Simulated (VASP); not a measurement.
Computed with PBEsol GGA, VASP's PBE PAW potentials (set 64) (plane waves; VASP).

Input for VASP

KPOINTS:
```
Automatic mesh
0
Gamma
7 7 6
0 0 0
```

**INCAR**
```
# general
SYSTEM  =  Li3N
PREC    =  Accurate
ENCUT   =  520
LREAL   =  F
LASPH   =  T

# electronic loop
EDIFF   =  1E-7
NELM    =  100
ALGO    =  Normal

# smearing
ISMEAR  =  0
SIGMA   =  0.05

# functional
GGA     =  PS

# ions
IBRION  =  2
NSW     =  30
ISIF    =  4
EDIFFG  =  -0.01

# output
LWAVE   =  F
LCHARG  =  F
```

**POSCAR**
```
Li3N
1
    1.7878012501    -3.0965628640     0.0000000000
    1.7878012501     3.0965628640     0.0000000000
    0.0000000000     0.0000000000     3.8087077144
Li N
3 1
Direct
  0.3333330000   0.6666670000   0.0000000000
  0.6666670000   0.3333330000   0.0000000000
  0.0000000000   0.0000000000   0.5000000000
  0.0000000000   0.0000000000   0.0000000000
```

POTCAR, in this order: Li_sv N (PBE.64 set). Program: vasp_std.

**Question.** Predict the energy per atom (σ→0), pressure.

**Answer.** 
energy per atom (σ→0): -4.029 eV/atom
pressure: 1.72 GPa

**OSZICAR**
```
...
DAV:  10    -0.161148478886E+02   -0.68723E-03   -0.38182E-03   948   0.405E-01    0.755E-02
DAV:  11    -0.161146819128E+02    0.16598E-03   -0.14606E-03   912   0.187E-01    0.287E-02
DAV:  12    -0.161146822487E+02   -0.33594E-06   -0.15940E-04   892   0.771E-02    0.129E-02
DAV:  13    -0.161146776490E+02    0.45997E-05   -0.32675E-05   882   0.327E-02    0.173E-03
DAV:  14    -0.161146774317E+02    0.21730E-06   -0.17268E-06  1004   0.108E-02    0.103E-03
DAV:  15    -0.161146771826E+02    0.24915E-06   -0.18691E-07   586   0.282E-03    0.266E-04
DAV:  16    -0.161146771786E+02    0.40405E-08   -0.16313E-08   448   0.121E-03
   1 F= -.16114677E+02 E0= -.16114677E+02  d E =-.161147E+02
```

The compound is Li3N in the alpha structure. This cell is one point of a volume scan, at 0.97 of the reference volume.
